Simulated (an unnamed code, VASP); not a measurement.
# Te2W in two plane-wave programs, part 2 of 3

Wanted: the spread between two codes on one cell, functional and k mesh. The cell is taken from a series of runs on this material, whose earlier steps may have relaxed, scaled, displaced or heated it; both programs get it as it stands.

VASP 6.6.1 and the unnamed code.

So far: Set-up; the unnamed code: zone-centre phonons, PBEsol, pair 1.

### 3. VASP: zone-centre phonons, PBEsol, pair 1

Level of this step: PBEsol, no spin polarisation; plane waves and PAW (W, Te) (VASP).

The same cell, functional and mesh now go to VASP, with its own data sets.

Lines of VASP's logs that name or quote its potential files are left out.

Input file INCAR:

```
SYSTEM = Te2W
PREC = Accurate
ENCUT = 600
EDIFF = 1E-08
NELM = 120
ISMEAR = 0
SIGMA = 0.01
LREAL = .FALSE.
ALGO = Normal
GGA = PS
NBANDS = 15
LASPH = .TRUE.
LORBIT = 11
LWAVE = .FALSE.
LCHARG = .FALSE.
ISIF = 2
IBRION = 8
GGA_COMPAT = .FALSE.
EFERMI = MIDGAP
NELMDL = -8
KPAR = 2
```

Input file POSCAR:

```
Te2W
1.0
    3.4952615932      0.0000000000      0.0000000000
   -1.7476307966      2.9967154793      0.0000000000
    0.0000000000      0.0000000000     31.0000000000
W Te
1 2
Direct
    0.3327692020      0.6655384041      0.3225806452
    0.6669487322      0.3338974646      0.3812259220
    0.6669487322      0.3338974646      0.2639353684
```

Input file KPOINTS:

```
Automatic mesh
0
Gamma
9 9 1
0 0 0
```

PAW data sets: W and Te (PBE family, release 64).

The run is started by

```bash
> mpirun -np 2 vasp_std
```

Numbers of over 12 decimals in the logs are rounded to 6 here.

What it wrote:

```text
[banner, memory and clock lines left out]
running    2 mpi-ranks, on    1 nodes
 distrk:  each k-point on    1 cores,    2 groups
 distr:  one band on    1 cores,    1 groups

 POSCAR found type information on POSCAR W Te
 POSCAR found :  2 types and       3 ions
|                                                                             |
|               ----> ADVICE to this user running VASP <----                  |
|                                                                             |
|     You enforced a specific xc type in the INCAR file but a different       |
|     [... a line on the potential file left out ...]
|     I HOPE YOU KNOW WHAT YOU ARE DOING!                                     |
|                                                                             |

 LDA part: xc-table for (Slater+PW92), standard interpolation
 POSCAR, INCAR and KPOINTS ok, starting setup
 FFT: planning ... GRIDC
 FFT: planning ... GRID_SOFT
 FFT: planning ... GRID
 WAVECAR not read
 entering main loop
       N       E                     dE             d eps       ncg     rms          rms(c)
DAV:   1     0.123480935049E+03    0.12348E+03   -0.56575E+03   750   0.919E+02
DAV:   2    -0.722697372777E+01   -0.13071E+03   -0.12222E+03  1280   0.143E+02
DAV:   3    -0.214472055608E+02   -0.14220E+02   -0.14052E+02  1051   0.582E+01
DAV:   4    -0.218552685959E+02   -0.40806E+00   -0.40591E+00   978   0.128E+01
DAV:   5    -0.218684936321E+02   -0.13225E-01   -0.13223E-01  1201   0.222E+00
DAV:   6    -0.218686256395E+02   -0.13201E-03   -0.13201E-03  1054   0.195E-01
DAV:   7    -0.218686296971E+02   -0.40576E-05   -0.40575E-05  1228   0.311E-02
DAV:   8    -0.218686297485E+02   -0.51403E-07   -0.51380E-07  1070   0.289E-03    0.206E+01
DAV:   9    -0.213095971107E+02    0.55903E+00   -0.14721E+00  1060   0.728E+00    0.940E+00
DAV:  10    -0.211944033733E+02    0.11519E+00   -0.10919E+00   946   0.672E+00    0.391E+00
DAV:  11    -0.210952536296E+02    0.99150E-01   -0.20142E-01   918   0.347E+00    0.948E-01
DAV:  12    -0.210931959345E+02    0.20577E-02   -0.55572E-02   981   0.137E+00    0.484E-01
DAV:  13    -0.210916886996E+02    0.15072E-02   -0.45578E-03   967   0.472E-01    0.178E-01
DAV:  14    -0.210914370747E+02    0.25162E-03   -0.10937E-03   960   0.192E-01    0.102E-01
[...]
DAV:  23    -0.210922120712E+02   -0.37015E-05   -0.10215E-07   890   0.101E-03    0.136E-03
DAV:  24    -0.210922134346E+02   -0.13634E-05   -0.12395E-08   847   0.500E-04    0.395E-04
DAV:  25    -0.210922152465E+02   -0.18120E-05   -0.41604E-08   835   0.807E-04    0.761E-04
DAV:  26    -0.210922158959E+02   -0.64937E-06   -0.47880E-09   781   0.305E-04    0.496E-04
DAV:  27    -0.210922160821E+02   -0.18615E-06    0.27018E-10   753   0.154E-04    0.260E-04
DAV:  28    -0.210922162281E+02   -0.14603E-06   -0.11148E-09   641   0.238E-04    0.131E-04
DAV:  29    -0.210922162687E+02   -0.40656E-07    0.44606E-10   683   0.138E-04    0.203E-04
DAV:  30    -0.210922162742E+02   -0.54392E-08    0.90254E-10   704   0.527E-05
   1 F= -.21092216E+02 E0= -.21092216E+02  d E =0.000000E+00
 Linear response reoptimize wavefunctions to high precision
DAV:   1    -0.210922162850E+02   -0.10846E-07    0.92554E-10   599   0.354E-05
DAV:   2    -0.210922162850E+02    0.54570E-11    0.97640E-10   725   0.170E-05
 Linear response DOF=           6
 Linear response progress:
  Degree of freedom:   1/  6
       N       E                     dE             d eps       ncg     rms          rms(c)
RMM:   1    -0.118055385863E+00   -0.11806E+00   -0.95054E-02  2101   0.171E+00
RMM:   2    -0.115461924298E+00    0.25935E-02   -0.25007E-03  1877   0.274E-01    0.127E-01
RMM:   3    -0.115103987489E+00    0.35794E-03   -0.20309E-04  1914   0.766E-02    0.749E-02
RMM:   4    -0.115011755859E+00    0.92232E-04   -0.23979E-04  1866   0.887E-02    0.102E-02
RMM:   5    -0.115041200800E+00   -0.29445E-04   -0.35179E-06  2091   0.121E-02    0.342E-03
RMM:   6    -0.115047979613E+00   -0.67788E-05   -0.34694E-07  2091   0.333E-03    0.949E-04
RMM:   7    -0.115045754662E+00    0.22250E-05   -0.26468E-08  2175   0.886E-04    0.607E-04
RMM:   8    -0.115043239002E+00    0.25157E-05    0.36888E-08  2114   0.526E-04    0.114E-04
RMM:   9    -0.115042997374E+00    0.24163E-06    0.21555E-08  2242   0.117E-04    0.489E-05
RMM:  10    -0.115043059003E+00   -0.61629E-07   -0.22439E-09  2112   0.431E-05    0.140E-05
RMM:  11    -0.115043104994E+00   -0.45991E-07    0.41967E-10  2226   0.206E-05    0.320E-06
RMM:  12    -0.115043110001E+00   -0.50072E-08    0.87089E-10  2193   0.774E-06    0.103E-06
 first order change of Fermi-energy   0.55578E-03
 force on displaced ion       1 direction 1 : -15.347  -0.011   0.000
 Linear response progress:
  Degree of freedom:   2/  6
       N       E                     dE             d eps       ncg     rms          rms(c)
RMM:   1    -0.118345608420E+00   -0.11835E+00   -0.96779E-02  1273   0.171E+00
RMM:   2    -0.115652910036E+00    0.26927E-02   -0.24906E-03  1150   0.271E-01    0.128E-01
RMM:   3    -0.115276759696E+00    0.37615E-03   -0.21253E-04  1153   0.781E-02    0.754E-02
RMM:   4    -0.115175181007E+00    0.10158E-03   -0.25420E-04  1147   0.909E-02    0.105E-02
RMM:   5    -0.115205192854E+00   -0.30012E-04   -0.36303E-06  1261   0.123E-02    0.395E-03
[...]
Linear response progress:
  Degree of freedom:   3/  6
       N       E                     dE             d eps       ncg     rms          rms(c)
RMM:   1    -0.160182520450E+00   -0.16018E+00   -0.14038E-01  1416   0.186E+00
RMM:   2    -0.148857615845E+00    0.11325E-01   -0.49656E-03  1163   0.412E-01    0.171E-01
RMM:   3    -0.148394510392E+00    0.46311E-03   -0.42753E-04  1264   0.111E-01    0.980E-02
RMM:   4    -0.148396587967E+00   -0.20776E-05   -0.20485E-04  1214   0.803E-02    0.321E-02
RMM:   5    -0.148487480237E+00   -0.90892E-04   -0.26017E-05  1254   0.289E-02    0.103E-02
RMM:   6    -0.148530134484E+00   -0.42654E-04   -0.17198E-06  1295   0.719E-03    0.325E-03
RMM:   7    -0.148527908966E+00    0.22255E-05   -0.35625E-07  1260   0.340E-03    0.103E-03
RMM:   8    -0.148525446309E+00    0.24627E-05   -0.77792E-08  1298   0.111E-03    0.318E-04
RMM:   9    -0.148525122016E+00    0.32429E-06   -0.12786E-08  1328   0.414E-04    0.224E-04
RMM:  10    -0.148525820910E+00   -0.69889E-06   -0.30384E-08  1311   0.489E-04    0.106E-04
RMM:  11    -0.148525939168E+00   -0.11826E-06    0.83038E-09  1337   0.939E-05    0.501E-05
RMM:  12    -0.148525888494E+00    0.50674E-07    0.13607E-08  1371   0.245E-04    0.486E-05
RMM:  13    -0.148525900960E+00   -0.12467E-07   -0.81243E-08  1373   0.718E-05    0.198E-05
RMM:  14    -0.148525929786E+00   -0.28826E-07   -0.28971E-08  1418   0.868E-05    0.225E-05
RMM:  15    -0.148525890682E+00    0.39104E-07    0.43258E-08  1469   0.590E-05    0.884E-06
RMM:  16    -0.148525895285E+00   -0.46030E-08   -0.24415E-08  1442   0.275E-05    0.773E-06
 first order change of Fermi-energy   0.29610E-04
 force on displaced ion       1 direction 3 :   0.000   0.001 -24.079
 Linear response progress:
  Degree of freedom:   4/  6
       N       E                     dE             d eps       ncg     rms          rms(c)
RMM:   1    -0.375037012654E-01   -0.37504E-01    0.21830E-02  2954   0.104E+00
RMM:   2    -0.370297042101E-01    0.47400E-03   -0.14790E-03  2038   0.265E-01    0.735E-02
RMM:   3    -0.370362839858E-01   -0.65798E-05   -0.80154E-05  2020   0.555E-02    0.442E-02
RMM:   4    -0.370409205507E-01   -0.46366E-05   -0.14315E-05  2089   0.231E-02    0.126E-02
RMM:   5    -0.370393945055E-01    0.15260E-05   -0.12595E-06  2213   0.680E-03    0.287E-03
RMM:   6    -0.370268061255E-01    0.12588E-04   -0.26414E-07  2123   0.303E-03    0.577E-04
RMM:   7    -0.370266276590E-01    0.17847E-06   -0.68628E-09  2249   0.527E-04    0.525E-04
RMM:   8    -0.370265983710E-01    0.29288E-07    0.47873E-09  2200   0.232E-04    0.480E-05
RMM:   9    -0.370264898852E-01    0.10849E-06    0.29295E-08  2290   0.632E-05    0.139E-05
RMM:  10    -0.370264569056E-01    0.32980E-07   -0.25600E-09  2255   0.213E-05    0.809E-06
RMM:  11    -0.370264050796E-01    0.51826E-07   -0.98504E-09  2145   0.136E-05    0.257E-06
RMM:  12    -0.370264054164E-01   -0.33678E-09   -0.11619E-08  2247   0.401E-06    0.851E-07
 first order change of Fermi-energy  -0.21201E-03
 force on displaced ion       2 direction 1 :  -7.316  -0.002   0.000
 Linear response progress:
  Degree of freedom:   5/  6
       N       E                     dE             d eps       ncg     rms          rms(c)
RMM:   1    -0.372950616511E-01   -0.37295E-01    0.20188E-02  1771   0.104E+00
RMM:   2    -0.367539250842E-01    0.54114E-03   -0.14469E-03  1236   0.262E-01    0.731E-02
RMM:   3    -0.367581452742E-01   -0.42202E-05   -0.75977E-05  1218   0.550E-02    0.438E-02
RMM:   4    -0.367606706831E-01   -0.25254E-05   -0.12176E-05  1273   0.227E-02    0.131E-02
RMM:   5    -0.367592624715E-01    0.14082E-05   -0.65577E-07  1346   0.708E-03    0.295E-03
RMM:   6    -0.367502421972E-01    0.90203E-05   -0.65962E-07  1293   0.299E-03    0.139E-03
RMM:   7    -0.367469413144E-01    0.33009E-05    0.89653E-08  1305   0.113E-03    0.549E-04
RMM:   8    -0.367468339558E-01    0.10736E-06    0.28973E-08  1373   0.257E-04    0.339E-04
RMM:   9    -0.367467602844E-01    0.73671E-07    0.16120E-08  1319   0.121E-04    0.680E-05
RMM:  10    -0.367466941722E-01    0.66112E-07    0.13411E-08  1403   0.340E-05    0.170E-05
RMM:  11    -0.367466452035E-01    0.48969E-07    0.70686E-09  1297   0.136E-05    0.404E-06
RMM:  12    -0.367466389763E-01    0.62272E-08   -0.27771E-09  1357   0.538E-06    0.149E-06
 first order change of Fermi-energy   0.29484E-02
 force on displaced ion       2 direction 2 :   0.000  -7.371  -0.106
 Linear response progress:
  Degree of freedom:   6/  6
       N       E                     dE             d eps       ncg     rms          rms(c)
RMM:   1    -0.885491491604E-01   -0.88549E-01    0.56564E-02  1744   0.117E+00
RMM:   2    -0.874814948870E-01    0.10677E-02   -0.27563E-03  1220   0.330E-01    0.212E-01
RMM:   3    -0.872991073614E-01    0.18239E-03   -0.62935E-04  1251   0.141E-01    0.187E-01
RMM:   4    -0.872639781189E-01    0.35129E-04   -0.19443E-04  1239   0.623E-02    0.939E-02
RMM:   5    -0.872627713195E-01    0.12068E-05   -0.70929E-05  1236   0.500E-02    0.167E-02
RMM:   6    -0.872654681809E-01   -0.26969E-05   -0.37282E-06  1318   0.116E-02    0.880E-03
RMM:   7    -0.872685028684E-01   -0.30347E-05   -0.19200E-06  1257   0.725E-03    0.379E-03
RMM:   8    -0.872707806621E-01   -0.22778E-05   -0.75872E-08  1297   0.171E-03    0.185E-03
RMM:   9    -0.872734107463E-01   -0.26301E-05   -0.49712E-08  1281   0.119E-03    0.730E-04
RMM:  10    -0.872771198189E-01   -0.37091E-05   -0.64510E-08  1299   0.671E-04    0.229E-04
RMM:  11    -0.872791417048E-01   -0.20219E-05   -0.11405E-07  1356   0.394E-04    0.126E-04
RMM:  12    -0.872819040350E-01   -0.27623E-05   -0.34650E-07  1400   0.534E-04    0.164E-04
RMM:  13    -0.872820843817E-01   -0.18035E-06   -0.10801E-07  1461   0.271E-04    0.535E-05
RMM:  14    -0.872825314839E-01   -0.44710E-06    0.14248E-07  1411   0.157E-04    0.396E-05
RMM:  15    -0.872824918700E-01    0.39614E-07    0.25587E-08  1465   0.162E-04    0.422E-05
RMM:  16    -0.872825384728E-01   -0.46603E-07   -0.10383E-08  1423   0.453E-05    0.210E-05
RMM:  17    -0.872825847548E-01   -0.46282E-07   -0.34242E-08  1449   0.425E-05    0.705E-06
RMM:  18    -0.872825952297E-01   -0.10475E-07    0.20879E-08  1422   0.217E-05    0.995E-06
RMM:  19    -0.872825956961E-01   -0.46641E-09    0.22493E-08  1293   0.893E-06    0.292E-06
 first order change of Fermi-energy   0.13125E+01
 force on displaced ion       2 direction 3 :  -0.000  -0.103 -13.635
 Linear response finished
```

OUTCAR, selected parts (step 3):

```text
ion  position               nearest neighbor table
   1  0.333  0.666  0.323-   2 2.70   3 2.70   2 2.71   3 2.71   2 2.71   3 2.71
   2  0.667  0.334  0.381-   1 2.70   1 2.71   1 2.71   3 3.64
   3  0.667  0.334  0.264-   1 2.70   1 2.71   1 2.71   2 3.64

  LATTYP: Found a base centered orthorhombic cell.
 ALAT       =     3.4952615932
 B/A-ratio  =     1.7147302995
 C/A-ratio  =     8.8691501833

 Subroutine GETGRP returns: Found  4 space group operations
 (whereof  2 operations were pure point group operations)

The static configuration has the point symmetry C_1h.
 The point group associated with its full space group is C_2v.

 Found     25 irreducible k-points:

   k-points           NKPTS =     25   k-points in BZ     NKDIM =     25   number of bands    NBANDS=     15

   dimension x,y,z NGX =    28 NGY =   28 NGZ =  250
   dimension x,y,z NGXF=    56 NGYF=   56 NGZF=  500

   ENCUT  =  600.0 eV  44.10 Ry    6.64 a.u.   6.98  6.93 61.91*2*pi/ulx,y,z

   NELECT =      18.0000    total number of electrons

 k-points in reciprocal lattice and weights: Automatic mesh
   0.00000000  0.00000000  0.00000000       0.012
   0.11111111 -0.00000000  0.00000000       0.049
   0.22222222 -0.00000000  0.00000000       0.049
   0.33333333  0.00000000  0.00000000       0.049
   0.44444444 -0.00000000  0.00000000       0.049
   0.00000000  0.11111111  0.00000000       0.025
   0.11111111  0.11111111  0.00000000       0.049
   0.22222222  0.11111111  0.00000000       0.049
   0.33333333  0.11111111  0.00000000       0.049
[...]
0.00000000  0.44444444  0.00000000       0.025
   0.11111111  0.44444444  0.00000000       0.025

 average (electrostatic) potential at core
       1 -47.2068       2 -95.9755       3 -95.9755

  Total       -0.0473758      0.5142879     -0.1632376      0.0000000      0.0000000      0.0000000
  in kB       -0.2337656      2.5376400     -0.8054596      0.0000000      0.0000000      0.0000000
  external PRESSURE =       0.4994716 kB  Pullay stress =       0.0000000 kB

  energy-cutoff  :      600.00
  volume of cell :      324.70
      direct lattice vectors                 reciprocal lattice vectors
     3.495261593  0.000000000  0.000000000     0.286101619  0.166849340  0.000000000
    -1.747630797  2.996715479  0.000000000     0.000000000  0.333698680  0.000000000
     0.000000000  0.000000000 31.000000000     0.000000000  0.000000000  0.032258065

 POSITION                                       TOTAL-FORCE (eV/Angst)
 -----------------------------------------------------------------------------------
     -0.00000      1.99443     10.00000         0.000000      0.000247     -0.000000
      1.74763      1.00060     11.81800        -0.000000     -0.000124     -0.043202
      1.74763      1.00060      8.18200        -0.000000     -0.000124      0.043202
 -----------------------------------------------------------------------------------
    total drift:                                0.000000      0.000125      0.000003

 Eigenvectors and eigenvalues of the dynamical matrix
 ----------------------------------------------------

   1 f  =    7.421179 THz    46.628644 2PiTHz  247.543892 cm-1    30.691517 meV
             X         Y         Z           dx          dy          dz
     -0.000000  1.994429 10.000000     0.000000    0.000000   -0.762362
      1.747631  1.000596 11.818004    -0.000000    0.005746    0.457569
      1.747631  1.000596  8.181996    -0.000000   -0.005746    0.457569

   2 f  =    5.953694 THz    37.408163 2PiTHz  198.593856 cm-1    24.622489 meV
             X         Y         Z           dx          dy          dz
     -0.000000  1.994429 10.000000     0.000000   -0.761690   -0.000000
      1.747631  1.000596 11.818004    -0.000000    0.457108    0.031093
      1.747631  1.000596  8.181996    -0.000000    0.457108   -0.031093

   3 f  =    5.924221 THz    37.222981 2PiTHz  197.610754 cm-1    24.500600 meV
             X         Y         Z           dx          dy          dz
     -0.000000  1.994429 10.000000    -0.762419   -0.000000   -0.000000
      1.747631  1.000596 11.818004     0.457557    0.000000   -0.000000
      1.747631  1.000596  8.181996     0.457557    0.000000    0.000000

   4 f  =    5.399692 THz    33.927264 2PiTHz  180.114328 cm-1    22.331321 meV
             X         Y         Z           dx          dy          dz
     -0.000000  1.994429 10.000000    -0.000000    0.033581    0.000000
      1.747631  1.000596 11.818004     0.000000   -0.020074    0.706423
      1.747631  1.000596  8.181996    -0.000000   -0.020074   -0.706423

   5 f  =    3.660235 THz    22.997933 2PiTHz  122.092287 cm-1    15.137507 meV
             X         Y         Z           dx          dy          dz
     -0.000000  1.994429 10.000000    -0.000000    0.000000   -0.006176
      1.747631  1.000596 11.818004     0.000000   -0.707083    0.003735
      1.747631  1.000596  8.181996    -0.000000    0.707083    0.003735

   6 f  =    3.650848 THz    22.938957 2PiTHz  121.779195 cm-1    15.098689 meV
             X         Y         Z           dx          dy          dz
     -0.000000  1.994429 10.000000     0.000000    0.000000    0.000000
      1.747631  1.000596 11.818004     0.707107    0.000000   -0.000000
      1.747631  1.000596  8.181996    -0.707107   -0.000000    0.000000

   7 f/i=    0.000167 THz     0.001046 2PiTHz    0.005555 cm-1     0.000689 meV
             X         Y         Z           dx          dy          dz
     -0.000000  1.994429 10.000000     0.647084    0.000000   -0.000000
      1.747631  1.000596 11.818004     0.539112    0.000000   -0.000000
      1.747631  1.000596  8.181996     0.539112    0.000000   -0.000000

   8 f/i=    0.000191 THz     0.001200 2PiTHz    0.006372 cm-1     0.000790 meV
             X         Y         Z           dx          dy          dz
     -0.000000  1.994429 10.000000    -0.000000   -0.000000   -0.647121
      1.747631  1.000596 11.818004    -0.000000   -0.000022   -0.539089
      1.747631  1.000596  8.181996    -0.000000    0.000022   -0.539089

   9 f/i=    0.000530 THz     0.003332 2PiTHz    0.017689 cm-1     0.002193 meV
             X         Y         Z           dx          dy          dz
     -0.000000  1.994429 10.000000     0.000000   -0.647071    0.000000
      1.747631  1.000596 11.818004     0.000000   -0.539119    0.000060
      1.747631  1.000596  8.181996     0.000000   -0.539119   -0.000060

 ELASTIC MODULI CONTR FROM IONIC RELAXATION (kBar)
 Direction    XX          YY          ZZ          XY          YZ          ZX
 --------------------------------------------------------------------------------
 XX         -96.1637    -61.2268   -199.0255      0.0000     -0.0000     -0.0000
 YY         -61.2268    -94.0251   -195.5103      0.0000     -0.0000      0.0000
 ZZ        -199.0255   -195.5103   -497.8902      0.0000     -0.0000     -0.0000
 XY           0.0000      0.0000      0.0000    -10.5483     -0.0000      0.0000
 YZ          -0.0000      0.0000     -0.0000     -0.0000   -228.0976     -0.0000
 ZX          -0.0000      0.0000     -0.0000      0.0000     -0.0000   -193.7084
 --------------------------------------------------------------------------------
```

This run has no spin polarisation, so a moment on W, if there is one, isn't seen. Energies printed during the response cycles are not total energies of the cell. The PAW data sets were made with PBE, which is usual practice but a small mismatch for other functionals. The data set W keeps the semicore shell frozen, which is cheaper and a little less accurate.

### 4. Side by side

Known differences besides the potentials themselves: fixed occupations in the unnamed code, narrow Gaussian smearing in VASP; the unnamed code cuts the interaction across the vacuum, VASP repeats the sheet without a dipole correction; the data sets hold 46 valence electrons in the unnamed code (on its PAW soft_1 files) and 18 in VASP; the cutoff is 420 eV in the unnamed code and 600 eV in VASP; the unnamed code makes its cores anew for this functional, VASP keeps those of its PBE data sets. Total energies have different zeros and are not compared.

The two programs side by side:

| quantity | unnamed code | VASP | difference |
| --- | --- | --- | --- |
| optical mode 1 (cm⁻¹) | 122.0 | 121.8 | +0.20 % |
| optical mode 2 (cm⁻¹) | 122.3 | 122.1 | +0.18 % |
| optical mode 3 (cm⁻¹) | 178.9 | 180.1 | -0.66 % |
| optical mode 4 (cm⁻¹) | 198.1 | 197.6 | +0.26 % |
| optical mode 5 (cm⁻¹) | 199.1 | 198.6 | +0.25 % |
| optical mode 6 (cm⁻¹) | 248.1 | 247.5 | +0.20 % |

Modes are paired by rising frequency, not by their patterns, so a pair may set unlike modes beside each other; they are those without the splitting of longitudinal modes. Where the cell holds vacuum, a pressure given here is an average over it and none of the material.

(Continued in part 3 of 3.)

[Lines on the potential files, build, host, timing and source positions are cut from VASP's logs without a mark.]

[Logs are printed without paths, hosts, clocks, repeated set-up lines and the standing remarks that a program may print on its own settings, such as how far it seeks lower states.]

[Hosts, paths, dates, database ids (printed as entryN), source tags and the programs' standing remarks are cut or masked in the printed files.]

[VASP runs that did not converge can be left out without a line of their own.]
